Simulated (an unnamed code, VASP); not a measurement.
**TiTe2 in two plane-wave programs**

Wanted: the spread between two codes on one cell, functional and k mesh. The cell is taken from a series of runs on this material, whose earlier steps may have relaxed, scaled, displaced or heated it; both programs get it as it stands.

Main program and level: unnamed code; plane waves, with VASP 6.6.1 beside it; PBE.

## (1) Set-up

The cell holds 3 atoms: 1 Ti and 2 Te. Its edges and angles: a = 3.904 Å, b = 3.904 Å, c = 30.424 Å, α = 90.0°, β = 90.0°, γ = 120.0°. Vacuum lies along c.

## (2) the unnamed code: zone-centre phonons, PBE, pair 1

The unnamed code runs on its PAW soft_1 files.

Second derivatives magnify differences that forces hide, and they need a tight electronic threshold.

File input.yaml:

```yaml
crystal:
  lattice:
    - [3.9041474204, 0.0, 0.0]
    - [-1.9520737102, 3.3810908462, 0.0]
    - [0.0, 0.0, 30.424]
  atoms:
    - { symbol: Ti, position: [0.0, 0.0, 0.328687878] }
    - { symbol: Te, position: [0.3333333333, 0.6666666667, 0.383733158] }
    - { symbol: Te, position: [0.6666666667, 0.3333333333, 0.273642598] }
  periodic: [true, true, false]
kpoints:
  mp_grid: { grid: [12, 12, 1] }
hamiltonian:
  xc: pbe
  pseudopotentials: { kind: paw, paw: { folder: soft_1 } }
scf:
  occupations: { method: methfessel_paxton, width: 0.2 }
output:
  eigenvalues: true
phonons:
  method: dfpt
```

Run with:

```
$ dft run input.yaml --threads 8 --pin off --max-ram 16384MiB --backend cpu --events-out ev --progress --plain --runs-dir out
```

Numbers of over 12 decimals in the logs are rounded to 6 here.

Output:

```text
Warning: crystal.symmetry: narrowed to the stabiliser of the run's FFT grids — unitary ops 12 → 6. A phonons.method: dfpt run fills in the rows of the dynamical matrix that it does not solve by its symmetry operations, which is exact only for operations that map its FFT grids onto themselves: filled in by any other, the frequencies could depend on the order in which like atoms are typed, or, by more than the grids' own error, on where the crystal sits among the grids' points. Excluded: 6 operations. The run can therefore solve more perturbations, solve them on more k-points, or both, and cost more. [rest of the remark cut]
Engine: dft, x86_64-unknown-linux-gnu
Pseudopotentials: kind: paw
Pseudopotential: Ti, paw, valence charge 12, recommended cutoff 420 eV (normal), soft_1/Ti.paw
Pseudopotential: Te, paw, valence charge 16, recommended cutoff 420 eV (normal), soft_1/Te.paw
Functional definition: PBE
  parameter kappa = 0.804
  parameter beta = 0.066725
  exchange = pbe_x(kappa = kappa, mu = beta*pi^2/3)
  correlation = pbe_c(beta = beta)
Crystal: 3 atoms, lattice volume = 401.605 Å³
Basis set: ecut = 420 eV, 7937 PW (Γ), exchange–correlation on 54×54×432 points (8 copies of the dense FFT grid, shifted against one another)
Bands: 27, of which v1, the nominal top of the filled ones, is band 22 counted from 1 (21 counted from 0)
Symmetry: 12 space group operations
k-points: 43 of 144 (irreducible under 2 space group operations, time reversal used)
Non-local potential: Ti, projectors of the file, l = 0: 3, l = 1: 2, l = 2: 3, l = 3: 1
Non-local potential: Te, projectors of the file, l = 0: 2, l = 1: 2, l = 2: 2, l = 3: 1
PAW form: soft (Blöchl's): semilocal exchange-correlation on the pseudo side does not see the compensation charge
PAW one-centre angular grid: Ti, 590 points (default); XC on 64 Gauss nodes
PAW one-centre angular grid: Te, 590 points (default); XC on 64 Gauss nodes
Initial density: superposition of atomic densities (neutral atoms: chi_scale 0, normalization atom)
Initial wavefunctions: pseudopotential atomic-orbital guess
Functional: x = pbe(κ = 0.804, μ = 0.219515), c = pbe(β = 0.066725)
iter 1 solved again at ethr=2.57e-3 eV; its pass at ethr=3.10e-3 eV (dr2=1.13e0 eV) is discarded
SCF iter   1: F=—  HF=-16462.032176 eV  |F-HF|=—  |Δ(HF+E_count)|=         —  Δρ=1.49e-2  dr2=1.14e0  ethr=2.57e-3  ⟨swp⟩=1.5  Hψ=8768  notcnv=0
preconditioner: auto → LDOS  [metal: Δε(μ)=0.020 eV  Ē_g=6.083 eV  σ=0.200 eV  W_gap=0.08  n_scr=36 (ndim 8)  ℏωp=7.4 eV  f_vac=0.748  D(μ)=1.03/eV (n_scr^D=6)  β→1.0]
SCF iter   2: F=—  HF=-16462.188210 eV  |F-HF|=—  |Δ(HF+E_count)|=   1.56e-1  S|Δr|=    0.00e0  Δρ=1.01e-2  dr2=1.55e0  ethr=2.57e-3  ⟨swp⟩=4.3  Hψ=2979  notcnv=0
SCF iter   3: F=—  HF=-16461.799451 eV  |F-HF|=—  |Δ(HF+E_count)|=   3.89e-1  S|Δr|=    0.00e0  Δρ=2.83e-3  dr2=8.23e-2  ethr=2.57e-3  ⟨swp⟩=4.0  Hψ=3112  notcnv=0
SCF iter   4: F=—  HF=-16461.789200 eV  |F-HF|=—  |Δ(HF+E_count)|=   1.03e-2  S|Δr|=    0.00e0  Δρ=1.72e-3  dr2=2.02e-2  ethr=1.87e-4  ⟨swp⟩=3.3  Hψ=1970  notcnv=0
SCF iter   5: F=—  HF=-16461.787046 eV  |F-HF|=—  |Δ(HF+E_count)|=   2.15e-3  S|Δr|=    0.00e0  Δρ=2.70e-4  dr2=2.62e-4  ethr=4.60e-5  ⟨swp⟩=1.9  Hψ=1334  notcnv=0
SCF iter   6: F=—  HF=-16461.787093 eV  |F-HF|=—  |Δ(HF+E_count)|=   4.74e-5  S|Δr|=    0.00e0  Δρ=5.66e-5  dr2=5.47e-6  ethr=5.95e-7  ⟨swp⟩=3.6  Hψ=2707  notcnv=0
SCF iter   7: F=—  HF=-16461.787116 eV  |F-HF|=—  |Δ(HF+E_count)|=   2.27e-5  S|Δr|=    0.00e0  Δρ=1.51e-5  dr2=1.07e-6  ethr=1.24e-8  ⟨swp⟩=3.2  Hψ=2501  notcnv=0
SCF iter   8: F=—  HF=-16461.787183 eV  |F-HF|=—  |Δ(HF+E_count)|=   6.76e-5  S|Δr|=    0.00e0  Δρ=2.01e-6  dr2=1.40e-8  ethr=2.43e-9  ⟨swp⟩=3.4  Hψ=2577  notcnv=0
SCF iter   9: F=—  HF=-16461.787183 eV  |F-HF|=—  |Δ(HF+E_count)|=   5.93e-8  S|Δr|=    0.00e0  Δρ=4.80e-7  dr2=9.41e-10  ethr=3.18e-11  ⟨swp⟩=3.6  Hψ=2858  notcnv=0
SCF iter  10: F=—  HF=-16461.787183 eV  |F-HF|=—  |Δ(HF+E_count)|=   6.24e-9  S|Δr|=    0.00e0  Δρ=1.46e-7  dr2=1.28e-10  ethr=2.14e-12  ⟨swp⟩=2.8  Hψ=2313  notcnv=0
SCF iter  11: F=-16461.787183 eV  HF=-16461.787183 eV  |F-HF|=4.00e-11  |Δ(HF+E_count)|=   1.32e-9  S|Δr|=    0.00e0  Δρ=2.21e-8  dr2=3.88e-12  ethr=1.00e-12  ⟨swp⟩=12.9  Hψ=9341  notcnv=0
SCF 1 converged in 11 iterations: F = -16461.787183 eV  dr2 = 3.88e-12
  greatest PAW one-centre occupation: 0.999 electrons in one spin orbital (limit 2), on the Ti atom at site 0 (counted from 0), in its partial waves of l = 0
DFPT response loops at Γ: preconditioner auto → none (partly filled bands, converged f_vac=0.755); β = 0.50; Broyden in place of MSR1
SCF converged after 11 iterations
Stability not checked: this state was not tested for a lower state beside it, because cold or Methfessel-Paxton smearing, or corrected tetrahedra, fill the levels in a way that the test cannot read (fill_not_monotonic; see scf.lower_state_search)
Free energy (F): -16461.787183 eV
Harris-Foulkes:  -16461.787183 eV  (|F-HF|=4.00e-11)
Internal energy: -16461.790494 eV  (E = F + TS)
E sigma→0 (E₀):  -16461.788011 eV
Entropy (-TS):   0.003310 eV (1.103 meV/atom)
Fermi energy:    -4.969203 eV
--- Per-component energies (eV) ---
  E_band       = -1332.991875
  E_kinetic    = 621.173210
  E_local      = -82038.826111  (includes V_loc(G=0)·N_el)
  E_nonlocal   = 192.942018
  E_hartree    = 40603.006829
  E_xc         = -359.285468
  E_vxc        = -346.898441  (∫ρ·V_xc dr)
  E_paw        = -10385.604575  (= ΣΔE_a)
  E_vpaw       = -967.396543  (= ΣTr[D̂ρ^β])
  E_aug_tail   = 0.000105  (compensation charges beyond the density's cutoff)
  E_ewald      = 34904.803497
  E_smearing   = 0.003310  (= −TS)
  E_closure    = 0.000000  (closes the sum)
  Σ components = -16461.787183   (vs F -16461.787183, Δ=0.00e0)
--- Band table (eV; the first three rows and the last of 43) ---
  k-point 0: bands = [... 18 lower, -6.7251, -6.0039, -4.6954, -4.6954, -4.3786, -4.2361, -4.2361, -1.8736, ... 1 higher]
  k-point 1: bands = [... 18 lower, -6.7127, -5.8108, -5.1956, -4.9608, -4.5493, -4.0315, -3.9959, -2.2780, ... 1 higher]
  k-point 2: bands = [... 18 lower, -6.6871, -6.2293, -5.6189, -5.3455, -4.6512, -3.8449, -3.8377, -2.8130, ... 1 higher]
  k-point 42: bands = [... 18 lower, -7.5854, -7.1148, -7.0834, -6.4249, -4.2707, -3.9380, -3.9379, -3.0502, ... 1 higher]
--- Phonons (Γ-DFPT): 6 representative perturbations + reference, on 43 of 144 k-points (Σ response iterations 29) ---
  ASR residual: 8.703e-5 → 0.000e0 eV/Å²; symmetrization residual: 5.954e-5 eV/Å²
  The last average, over the group as it would stand without the narrowing to the FFT grids, took up to 2.039e-6 eV/Å² of the zone centre's force constants
  ASR residual per site (eV/Å²): 8.70e-5 4.54e-5 4.17e-5
  Γ frequencies (cm⁻¹): 0.00 0.00 0.00 92.46 92.46 127.77 133.28 133.28 234.01
  non-analytic LO–TO correction: not included (Born effective charges unavailable; polar crystals: no LO–TO splitting at Γ)
```

It took 22 s on 8 threads of AMD EPYC 9B45 (Zen 5), shared host; peak memory 2.2 GiB.

In the SCF lines HF is the Harris–Foulkes energy and dr2 the Hartree energy of the density residual, in eV; the loop may stop once dr2 is under the threshold and the program's other checks hold. Hψ counts applications of the Hamiltonian.

(Continued in part 2 of 3.)

[Lines on the potential files, build, host, timing and source positions are cut from VASP's logs without a mark.]

[Logs are printed without paths, hosts, clocks, repeated set-up lines and the standing remarks that a program may print on its own settings, such as how far it seeks lower states.]

[Hosts, paths, dates, database ids (printed as entryN), source tags and the programs' standing remarks are cut or masked in the printed files.]

[VASP runs that did not converge can be left out without a line of their own.]
